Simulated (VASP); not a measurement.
These are r2SCAN meta-GGA, VASP's PBE PAW potentials (set 64) (plane waves; VASP) values and carry that method's errors.

VASP ran on this input.

POSCAR:
```
BN(100) slab
1
    4.2118364887     0.0000000000     0.0000000000
    0.0000000000     2.5464430585     0.0000000000
    0.0000000000     0.0000000000    26.0054988061
B N
10 10
Direct
  0.0218075007   0.0000000000   0.6747241939
  0.4905793717   0.5000000000   0.6608674908
  0.0037086658   0.5000000000   0.5983429430
  0.4993247803   0.0000000000   0.5708914503
  0.0004662989   0.0000000000   0.5141159009
  0.5004662989   0.5000000000   0.4858840991
  0.9993247803   0.5000000000   0.4291085497
  0.5037086658   0.0000000000   0.4016570570
  0.9905793717   0.0000000000   0.3391325092
  0.5218075007   0.5000000000   0.3252758061
  0.3650085334   0.0000000000   0.6817475541
  0.8692661517   0.5000000000   0.6610857812
  0.3742989782   0.5000000000   0.5987561282
  0.8755865567   0.0000000000   0.5716403701
  0.3749531627   0.0000000000   0.5136471961
  0.8749531627   0.5000000000   0.4863528039
  0.3755865567   0.5000000000   0.4283596299
  0.8742989782   0.0000000000   0.4012438718
  0.3692661517   0.0000000000   0.3389142188
  0.8650085334   0.5000000000   0.3182524459
```

**KPOINTS**
```
Regular mesh
0
G
5 8 1
0 0 0
```

### INCAR
```
! general
SYSTEM   =  BN(100) slab
PREC     =  Normal
ENCUT    =  450
LREAL    =  Auto
LASPH    =  T

! electronic loop
EDIFF    =  1E-6
NELM     =  100
NELMIN   =  4
ALGO     =  Normal
LMIXTAU  =  T

! smearing
ISMEAR   =  0
SIGMA    =  0.05

! functional
METAGGA  =  R2SCAN

! output
LWAVE    =  F
LCHARG   =  F
LORBIT   =  11
LVHAR    =  T

! other
LDIPOL   =  T
IDIPOL   =  3
DIPOL    =  0.5 0.5 0.5
```

POTCAR, in this order: B N (PBE.64 set). Program: vasp_std. Read from the step before: WAVECAR.

Output

**OSZICAR**
```
       N       E                     dE             d eps       ncg     rms          rms(c)
DAV:   1    -0.188146859708E+03   -0.18815E+03   -0.83745E-06  1412   0.218E-02    0.985E-04
DAV:   2    -0.188146840013E+03    0.19695E-04   -0.95064E-07  1258   0.766E-03    0.573E-04
DAV:   3    -0.188146858876E+03   -0.18863E-04   -0.50785E-07  1080   0.575E-03    0.471E-04
DAV:   4    -0.188146842684E+03    0.16192E-04   -0.39208E-07  1044   0.479E-03    0.247E-04
DAV:   5    -0.188146858348E+03   -0.15664E-04   -0.41049E-07   991   0.517E-03    0.133E-04
DAV:   6    -0.188146851252E+03    0.70956E-05   -0.40036E-07   998   0.494E-03    0.128E-04
DAV:   7    -0.188146856338E+03   -0.50855E-05   -0.30131E-07   974   0.416E-03    0.121E-04
DAV:   8    -0.188146853573E+03    0.27649E-05   -0.26942E-07   974   0.392E-03    0.107E-04
DAV:   9    -0.188146854195E+03   -0.62177E-06   -0.38462E-07   982   0.506E-03
   1 F= -.18814685E+03 E0= -.18814685E+03  d E =-.165450E-19
```

**OUTCAR**
```
------------------------ aborting loop because EDIFF is reached ----------------------------------------
  FORCE on cell =-STRESS in cart. coord.  units (eV):
  Direction    XX          YY          ZZ          XY          YZ          ZX
  --------------------------------------------------------------------------------------
  Total       -3.9194344      0.2599380     -1.8857325      0.0000000      0.0000000      0.0000000
  in kB      -22.5145529      1.4931716    -10.8322830      0.0000000      0.0000000      0.0000000
  external PRESSURE =     -10.6178881 kB  Pullay stress =       0.0000000 kB
  volume of cell :      278.91
      direct lattice vectors                 reciprocal lattice vectors
     4.211836489  0.000000000  0.000000000     0.237426121  0.000000000  0.000000000
     0.000000000  2.546443058  0.000000000     0.000000000  0.392704638  0.000000000
     0.000000000  0.000000000 26.005498806     0.000000000  0.000000000  0.038453406
 POSITION                                       TOTAL-FORCE (eV/Angst)
 -----------------------------------------------------------------------------------
      0.09185      0.00000     17.54654         2.710048      0.000000      1.089376
      2.06624      1.27322     17.18619         0.667635      0.000000     -0.355061
      0.01562      1.27322     15.56021         0.516858      0.000000     -0.187719
      2.10307      0.00000     14.84632        -0.303145      0.000000      0.479652
      0.00196      0.00000     13.36984         0.118668      0.000000      0.038530
      2.10788      1.27322     12.63566         0.118668      0.000000     -0.038530
      4.20899      1.27322     11.15918        -0.303145      0.000000     -0.479652
      2.12154      0.00000     10.44529         0.516858      0.000000      0.187719
      4.17216      0.00000      8.81931         0.667635      0.000000      0.355061
      2.19777      1.27322      8.45896         2.710048      0.000000     -1.089376
      1.53736      0.00000     17.72919        -2.586005      0.000000      0.311729
      3.66121      1.27322     17.19187        -0.854930      0.000000     -1.029058
      1.57649      1.27322     15.57095         0.009575      0.000000     -0.429856
      3.68783      0.00000     14.86579        -0.268529      0.000000      0.068482
      1.57924      0.00000     13.35765        -0.010174      0.000000     -0.040137
      3.68516      1.27322     12.64785        -0.010174      0.000000      0.040137
      1.58191      1.27322     11.13971        -0.268529      0.000000     -0.068482
      3.68240      0.00000     10.43455         0.009575      0.000000      0.429856
      1.55529      0.00000      8.81363        -0.854930      0.000000      1.029058
      3.64327      1.27322      8.27631        -2.586005      0.000000     -0.311729
 -----------------------------------------------------------------------------------
    total drift:                                0.015817      0.000000     -0.000011
  FREE ENERGIE OF THE ION-ELECTRON SYSTEM (eV)
  ---------------------------------------------------
  free  energy   TOTEN  =      -188.1468541946 eV

  energy  without entropy=     -188.1468541946  energy(sigma->0) =     -188.14685419

 total charge

# of ion       s       p       d       tot
------------------------------------------
    1        0.737   1.368   0.000   2.105
    2        0.689   1.340   0.000   2.029
    3        0.674   1.283   0.000   1.957
    4        0.679   1.328   0.000   2.007
    5        0.678   1.326   0.000   2.004
    6        0.678   1.326   0.000   2.004
    7        0.679   1.328   0.000   2.007
    8        0.674   1.283   0.000   1.957
    9        0.689   1.340   0.000   2.029
   10        0.737   1.368   0.000   2.105
   11        1.244   2.763   0.000   4.007
   12        1.241   2.760   0.000   4.001
   13        1.237   2.737   0.000   3.974
   14        1.235   2.760   0.000   3.995
   15        1.235   2.765   0.000   4.000
   16        1.235   2.765   0.000   4.000
   17        1.235   2.760   0.000   3.995
   18        1.237   2.737   0.000   3.974
   19        1.241   2.760   0.000   4.001
   20        1.244   2.763   0.000   4.007
--------------------------------------------------
tot         19.300  40.857   0.000  60.157
```
(Selected blocks of OUTCAR.)

File OUTCAR:
```
 val. band max:       -0.6752124392   @ k =   0.0000   0.0000   0.0000

 cond. band min:       3.3653251529   @ k =   0.4000   0.5000   0.0000


 Fermi energy:        -0.3657944456

 k-point     1 :       0.0000    0.0000    0.0000
  band No.  band energies     occupation
      1     -22.0518      2.00000
      2     -21.4126      2.00000
      3     -20.6269      2.00000
      4     -19.5861      2.00000
      5     -18.4699      2.00000
      6     -17.8538      2.00000
      7     -17.3283      2.00000
      8     -16.8328      2.00000
      9     -16.0857      2.00000
     10     -15.9240      2.00000
     11     -11.8934      2.00000
     12     -11.2475      2.00000
     13     -10.5620      2.00000
     14     -10.3964      2.00000
     15      -9.4991      2.00000
     16      -9.0309      2.00000
     17      -8.4300      2.00000
     18      -7.8193      2.00000
     19      -7.0816      2.00000
     20      -6.1628      2.00000
     21      -6.0283      2.00000
     22      -5.7476      2.00000
     23      -5.4378      2.00000
     24      -4.8774      2.00000
     25      -4.5304      2.00000
     26      -4.3355      2.00000
     27      -3.7607      2.00000
     28      -3.6099      2.00000
     29      -3.0257      2.00000
     30      -2.9587      2.00000
     31      -2.7123      2.00000
     32      -2.3328      2.00000
     33      -2.1510      2.00000
     34      -2.0636      2.00000
     35      -1.7943      2.00000
     36      -1.6047      2.00000
     37      -1.4740      2.00000
     38      -1.0357      2.00000
     39      -0.9255      2.00000
     40      -0.6752      2.00000
     41       5.1718      0.00000
     42       5.2484      0.00000
     43       6.0414      0.00000
     44       6.1129      0.00000
     45       6.3526      0.00000
     46       6.5443      0.00000
     47       7.0671      0.00000
     48       7.2126      0.00000
     49       7.4183      0.00000
     50       7.7194      0.00000
     51       8.0093      0.00000
...
```

This is a single-point run with the atoms held fixed. Its electronic loop converged, but the slab is not relaxed: forces reach 2.9 eV/Å at the surfaces, so the energy and gap belong to this geometry and not to the relaxed face.  At this cut-off the stress carries a Pulay error, which pulls relaxed volumes low.

The cell is a thin slab with vacuum, built from BN (wurtzite, a metastable high-pressure form): (100) face.
